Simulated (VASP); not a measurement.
All values below come from PBE GGA, VASP's PBE PAW potentials (set 64) (plane waves; VASP 6.6.1).

VASP input:

**POSCAR**
```
Ta
1
   -1.6124195583     1.6124195583     1.6124195583
    1.6124195583    -1.6124195583     1.6124195583
    1.6124195583     1.6124195583    -1.6124195583
Ta
1
Direct
  0.0000000000   0.0000000000   0.0000000000
```

**KPOINTS**
```
Regular mesh
0
gamma
  16 16 16
```

**INCAR**
```
! general
SYSTEM =Ta
PREC   =Accurate
ENCUT  =500
LREAL  =.FALSE.
LASPH  =.TRUE.

! electronic loop
EDIFF  =1E-6
NELM   =100
ALGO   =Normal
LMAXMIX=6

! smearing
ISMEAR =1
SIGMA  =0.1

! functional
GGA    =PE

! ions
IBRION =2
NSW    =40
ISIF   =3
EDIFFG =-0.02
PSTRESS=200

! output
LWAVE  =.FALSE.
LCHARG =.FALSE.
```

POTCAR, in this order: Ta_pv (PBE.64 set). Program: vasp_std.

Unless said otherwise, spin-orbit coupling is left out, though it shifts the bands of the heavy elements here.

Q: Estimate the energy per atom (σ→0) and band gap (on the k-mesh).

A: 
```yaml
energy per atom (σ→0): -11.718 eV/atom
band gap (on the k-mesh): none (metal, semimetal or under 0.01 eV)
```

### OSZICAR
```
...
DAV:   5    -0.121300702384E+02   -0.25211E-04   -0.25211E-04  2940   0.113E-01    0.154E+01
DAV:   6    -0.118193748689E+02    0.31070E+00   -0.32144E-01  2711   0.714E+00    0.777E+00
DAV:   7    -0.117193002207E+02    0.10007E+00   -0.28996E-01  2739   0.646E+00    0.427E-01
DAV:   8    -0.117180664494E+02    0.12338E-02   -0.46939E-03  2808   0.890E-01    0.127E-01
DAV:   9    -0.117180364556E+02    0.29994E-04   -0.13968E-04  2773   0.157E-01    0.345E-02
DAV:  10    -0.117180319697E+02    0.44859E-05   -0.39099E-06  2985   0.291E-02    0.529E-03
DAV:  11    -0.117180319259E+02    0.43870E-07   -0.12857E-07  1384   0.532E-03
   1 F= -.96248182E+01 E0= -.96246097E+01  d E =-.962482E+01
```

The crystal is Ta in the bcc structure. It was relaxed first under an external pressure of 20 GPa. F and E0 in the last line of OSZICAR include the pressure-volume term, so they lie above the energy itself.
